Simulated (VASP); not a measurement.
# Ta3Re (Fm-3m) in VASP: relaxation of cell and atoms with PBEsol

Aim: the relaxation of cell and atoms of Ta3Re with PBEsol.

All numbers are computed with VASP 6.6.1; they aren't measurements. Logs are shortened: lines on timing, memory, paths and dates and some standing lists are left out, and cuts for length are marked.

## Step 1: The cell of the first run

Symmetry: Fm-3m, No. 225, cubic system. The conventional cell has a = 6.430 Å, b = 6.430 Å, c = 6.430 Å, α = 90.00°, β = 90.00°, γ = 90.00°. Re (site symmetry m-3m) has 14 Ta at 2.78 to 3.22 Å within 3.7 Å. Within 3.7 Å of Ta (site symmetry m-3m) lie 8 Ta at 2.78 Å and 6 Re at 3.22 Å. Ta (site symmetry -43m) has 4 Re at 2.78 Å and 10 Ta at 2.78 to 3.22 Å within 3.7 Å.

## Step 2: Relaxation of cell and atoms, PBEsol

File INCAR:

```
SYSTEM = Ta3Re
PREC     = Accurate       ! precision mode
ENCUT    = 600            ! plane-wave cutoff, eV
EDIFF    = 1E-7           ! SCF threshold, eV
ISMEAR   = 0              ! smearing method
SIGMA    = 0.1            ! smearing width, eV
LREAL    = .False.        ! projectors in reciprocal space
LASPH    = .True.         ! aspherical terms in the spheres
NELM     = 120            ! most SCF steps
ALGO     = Normal         ! electronic algorithm
ISIF     = 3              ! what is computed and relaxed
LWAVE    = .False.        ! write WAVECAR
LCHARG   = .False.        ! write CHGCAR
GGA      = PS             ! functional
IBRION   = 2              ! ionic algorithm
NSW      = 50             ! ionic steps
EDIFFG   = -0.02          ! ionic threshold
GGA_COMPAT= .False.      
NELMIN   = 4
```

File KPOINTS:

```
regular mesh
0
Gamma
  6 6 6
  0 0 0
```

File POSCAR:

```
Ta3Re
1.0
    0.0000000000      3.2150610487      3.2150610487
    3.2150610487      0.0000000000      3.2150610487
    3.2150610487      3.2150610487      0.0000000000
Re Ta
1 3
Direct
    0.0000000000      0.0000000000      0.0000000000
    0.5000000000      0.5000000000      0.5000000000
    0.2500000000      0.2500000000      0.2500000000
    0.7500000000      0.7500000000      0.7500000000
```

Potentials or basis: VASP PAW PBE potentials, release 64 (Re, Ta_pv).

Command:

```sh
$ cat potpaw_PBE.64/Re/POTCAR potpaw_PBE.64/Ta_pv/POTCAR > POTCAR
$ mpirun -np 1 vasp_std > vasp.out
```

OUTCAR:

```text
SYSTEM = Ta3Re
   PREC = Accurate
   ENCUT = 600
   EDIFF = 1E-7
   ISMEAR = 0
   LREAL = .False.
   LASPH = .True.
   NELM = 120
   ISIF = 3
   GGA = PS
   IBRION = 2
   NSW = 50
   EDIFFG = -0.02
   NELMIN = 4

 ion  position               nearest neighbor table
   1  0.000  0.000  0.000-   4 2.78   4 2.78   4 2.78   3 2.78   3 2.78   3 2.78   4 2.78   3 2.78
                             2 3.22   2 3.22   2 3.22   2 3.22   2 3.22   2 3.22
   2  0.500  0.500  0.500-   3 2.78   3 2.78   3 2.78   4 2.78   4 2.78   4 2.78   4 2.78   3 2.78
                             1 3.22   1 3.22   1 3.22   1 3.22   1 3.22   1 3.22
   3  0.250  0.250  0.250-   1 2.78   1 2.78   1 2.78   2 2.78   2 2.78   2 2.78   2 2.78   1 2.78
                             4 3.22   4 3.22   4 3.22   4 3.22   4 3.22   4 3.22
   4  0.750  0.750  0.750-   2 2.78   2 2.78   2 2.78   1 2.78   1 2.78   1 2.78   2 2.78   1 2.78
                             3 3.22   3 3.22   3 3.22   3 3.22   3 3.22   3 3.22

  LATTYP: Found a face centered cubic cell.
 ALAT       =     6.4301220974

  Lattice vectors:

 A1 = (   0.0000000000,   3.2150610487,   3.2150610487)
 A2 = (   3.2150610487,   0.0000000000,   3.2150610487)
 A3 = (   3.2150610487,   3.2150610487,   0.0000000000)

Analysis of symmetry for initial positions (statically):
=====================================================================
 Subroutine PRICEL returns:
 Original cell was already a primitive cell.

 Routine SETGRP: Setting up the symmetry group for a
 face centered cubic supercell.

 Subroutine GETGRP returns: Found 48 space group operations
 (whereof 48 operations were pure point group operations)
 out of a pool of 48 trial point group operations.

The static configuration has the point symmetry O_h .

Analysis of symmetry for dynamics (positions and initial velocities):
=====================================================================
 Subroutine PRICEL returns:
 Original cell was already a primitive cell.

 Routine SETGRP: Setting up the symmetry group for a
 face centered cubic supercell.

 Subroutine GETGRP returns: Found 48 space group operations
 (whereof 48 operations were pure point group operations)
 out of a pool of 48 trial point group operations.

The dynamic configuration has the point symmetry O_h .

 Subroutine INISYM returns: Found 48 space group operations
 (whereof 48 operations are pure point group operations),
 and found     1 'primitive' translations

[... 77 lines left out ...]
   NGX,Y,Z   is equivalent  to a cutoff of  13.16, 13.16, 13.16 a.u.
   NGXF,Y,Z  is equivalent  to a cutoff of  26.33, 26.33, 26.33 a.u.
 SYSTEM =  Ta3Re
   PREC   = accura    normal or accurate (medium, high low for compatibility)
   ISTART =      0    job   : 0-new  1-cont  2-samecut
   ICHARG =      2    charge: 1-file 2-atom 10-const
   ISPIN  =      1    spin polarized calculation?
   LNONCOLLINEAR =      F non collinear calculations
   LSORBIT =      F    spin-orbit coupling
   LASPH  =      T    aspherical Exc in radial PAW
   ENCUT  =  600.0 eV  44.10 Ry    6.64 a.u.   9.08  9.08  9.08*2*pi/ulx,y,z
   NELM   =    120;   NELMIN=  4; NELMDL= -5     # of ELM steps
   EDIFF  = 0.1E-06   stopping-criterion for ELM
   LREAL  =      F    real-space projection
   EDIFFG = -.2E-01   stopping-criterion for IOM
   NSW    =     50    number of steps for IOM
   IBRION =      2    ionic relax: 0-MD 1-quasi-New 2-CG
   NFREE  =      1    steps in history (QN), initial steepest desc. (CG)
   ISIF   =      3    stress and relaxation
   ISYM   =      2    0-nonsym 1-usesym 2-fastsym
   POTIM  = 0.5000    time-step for ionic-motion
   TEBEG  =    0.0;   TEEND  =   0.0 temperature during run
   PSTRESS=    0.0 pullay stress
   NELECT =      40.0000    total number of electrons
   NUPDOWN=      -1.0000    fix difference up-down
   EMIN   =  10.00;   EMAX   =-10.00  energy-range for DOS
   EFERMI =   0.00;   METHOD = LEGACY
   ISMEAR =     0;   SIGMA  =   0.10  broadening in eV -4-tet -1-fermi 0-gaus
   EFERMI_NEDOS =   21; number of points for ismear=-14 and -15
   IALGO  =     38    algorithm
   IMIX   =      4    mixing-type and parameters
     AMIX     =   0.40;   BMIX     =  1.00
     AMIX_MAG =   1.60;   BMIX_MAG =  1.00
  volume/ion in A,a.u.               =      16.62       112.13
  Fermi-wavevector in a.u.,A,eV,Ry     =   1.382173  2.611927 25.992584  1.910401
  Thomas-Fermi vector in A             =   2.506889
   LORBIT       =      0    0 simple, 1 ext, 2 COOP (PROOUT), +10 PAW based schemes
   GGA     = PS    functional components
   LHFCALC =     F    Hartree Fock is set to
   AEXX    =    0.0000 exact exchange contribution
   IVDW    =     0    specifies the selected vdW correction
   LEPSILON=     F    determine dielectric tensor
   LRPA    =     F    only Hartree local field effects (RPA)
 conjugate gradient relaxation of ions
 non-spin polarized calculation
 Gauss-broadening in eV      SIGMA  =   0.10
  energy-cutoff  :      600.00
  volume of cell :       66.47
 maximum number of plane-waves:      2252
   NGX = 19   NGY = 19   NGZ = 19

--------------------------------------- Ionic step        1  -------------------------------------------

 number of electron      39.9999997 magnetization

 Free energy of the ion-electron system (eV)
  ---------------------------------------------------
  ext. energy  EPLUGINS =         0.00000000
  ---------------------------------------------------
  free energy    TOTEN  =       -51.94556520 eV

  energy without entropy =      -51.94014942  energy(sigma->0) =      -51.94285731

------------------------ aborting loop because EDIFF is reached ----------------------------------------

  FORCE on cell =-STRESS in cart. coord.  units (eV):
  Direction    XX          YY          ZZ          XY          YZ          ZX
  --------------------------------------------------------------------------------------
  -------------------------------------------------------------------------------------
  Total        0.1021178      0.1021178      0.1021178     -0.0000000     -0.0000000      0.0000000
  in kB        2.4615819      2.4615819      2.4615819     -0.0000000     -0.0000000      0.0000000
  external PRESSURE =       2.4615819 kB  Pullay stress =       0.0000000 kB
[... 63 lines left out ...]
--------------------------------------- Ionic step        3  -------------------------------------------

 number of electron      39.9999997 magnetization

 Free energy of the ion-electron system (eV)
  ---------------------------------------------------
  ext. energy  EPLUGINS =         0.00000000
  ---------------------------------------------------
  free energy    TOTEN  =       -51.94561114 eV

  energy without entropy =      -51.94019958  energy(sigma->0) =      -51.94290536

 E-fermi :   6.1332     XC(G=0): -13.1465

 val. band max:        6.0655688101   @ k =   0.1667   0.0000   0.0000
 cond. band min:       6.3062193004   @ k =   0.0000   0.0000   0.0000
 fundamental gap:      0.2406504903
 Fermi energy:         6.1332104950

 k-point     1 :       0.0000    0.0000    0.0000
  band No.  band energies     occupation
      1     -27.7018      2.00000
      2     -27.7018      2.00000
      3     -27.7018      2.00000
      4     -27.6227      2.00000
      5     -27.6227      2.00000
      6     -27.6227      2.00000
[... 452 lines left out ...]
  FREE ENERGIE OF THE ION-ELECTRON SYSTEM (eV)
  ---------------------------------------------------
  free  energy   TOTEN  =       -51.9456111351 eV

  energy  without entropy=      -51.9401995798  energy(sigma->0) =      -51.94290536

 reached required accuracy - stopping structural energy minimisation
```

It took 96 s on 1 thread of Intel Xeon (Emerald Rapids), shared host; peak memory 0.23 GiB.

Results:

| Property | Result |
| --- | --- |
| Free energy | -51.9456 eV |
| Relaxed volume | 16.63 Å³/atom |
| Relaxed cell | a = 4.548 Å, b = 4.548 Å, c = 4.548 Å, α = 60.00°, β = 60.00°, γ = 60.00° |
| Space group after relaxing (to 0.1 Å) | Fm-3m (No. 225) |
| Energy gained by relaxing | 0.0 meV/atom |
| Ionic steps | 3 |
| Pressure after relaxing | 0.0 GPa |
| Band gap on the k mesh | zero (bands 20 and 21 overlap by 2.33 eV) |

Final structure:
```
Re Ta
1.0
     0.00000    3.21604    3.21604
     3.21604    0.00000    3.21604
     3.21604    3.21604    0.00000
Re Ta
1 3
Cartesian
  0.0000 0.0000 0.0000
  3.2160 3.2160 3.2160
  1.6080 1.6080 1.6080
  4.8241 4.8241 4.8241
```

Caveat: the PAW data sets were made with another functional, which shifts forces and pressure a little; spin-orbit coupling is left out, which moves the levels of the heavy elements.

The gap in the log of VASP goes by the Fermi energy; the results here count the filled bands.